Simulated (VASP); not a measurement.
OSZICAR of a VASP run on SrTiO$_{3}$ (cubic perovskite):

File OSZICAR:
```
       N       E                     dE             d eps       ncg     rms          rms(c)
DAV:   1     0.513547721975E+03    0.51355E+03   -0.24509E+04   960   0.216E+03
DAV:   2     0.614991293521E+01   -0.50740E+03   -0.49865E+03  1128   0.560E+02
DAV:   3    -0.467778358069E+02   -0.52928E+02   -0.50557E+02  1368   0.166E+02
DAV:   4    -0.492421805895E+02   -0.24643E+01   -0.24635E+01  1384   0.328E+01
DAV:   5    -0.493169508216E+02   -0.74770E-01   -0.74768E-01  1320   0.465E+00    0.323E+01
DAV:   6    -0.393442745145E+02    0.99727E+01   -0.60291E+01  1368   0.798E+01    0.194E+01
DAV:   7    -0.394593699517E+02   -0.11510E+00   -0.64035E+00  1224   0.211E+01    0.126E+01
DAV:   8    -0.395287656304E+02   -0.69396E-01   -0.13150E+00  1304   0.135E+01    0.291E+00
DAV:   9    -0.394680746573E+02    0.60691E-01   -0.31072E-01  1224   0.652E+00    0.762E-01
DAV:  10    -0.394717143115E+02   -0.36397E-02   -0.94329E-02  1336   0.253E+00    0.572E-01
DAV:  11    -0.394679309265E+02    0.37834E-02   -0.32953E-02  1232   0.135E+00    0.153E-01
DAV:  12    -0.394678630540E+02    0.67872E-04   -0.16940E-03  1288   0.515E-01    0.508E-02
DAV:  13    -0.394678861355E+02   -0.23082E-04   -0.21935E-04  1288   0.127E-01    0.205E-02
DAV:  14    -0.394678906056E+02   -0.44701E-05   -0.35788E-05  1424   0.692E-02    0.752E-03
DAV:  15    -0.394678898966E+02    0.70900E-06   -0.25858E-06   904   0.201E-02
   1 F= -.29431745E+02 E0= -.29431745E+02  d E =-.294317E+02
```

Which electronic solver shows in the log?

It is blocked Davidson (ALGO = Normal, or the opening steps of other solvers). The INCAR had ALGO = Normal.

Can the final energy be trusted as converged?

Self-consistency was reached. It stopped with EDIFF = 1E-6, NELM = 100, NSW = 40 and EDIFFG = -0.02 after 1 ionic step (PBE GGA, plane waves, VASP's PBE PAW potentials (set 64)).

The compound is SrTiO3 in the cubic perovskite structure, the ideal cubic form; at ambient pressure the compound distorts only at low temperature. The run is a relaxation under an external pressure of 30 GPa (PSTRESS = 300), so F and E0 on the last line are enthalpies: they include the pV term, which the energies on the DAV lines leave out.
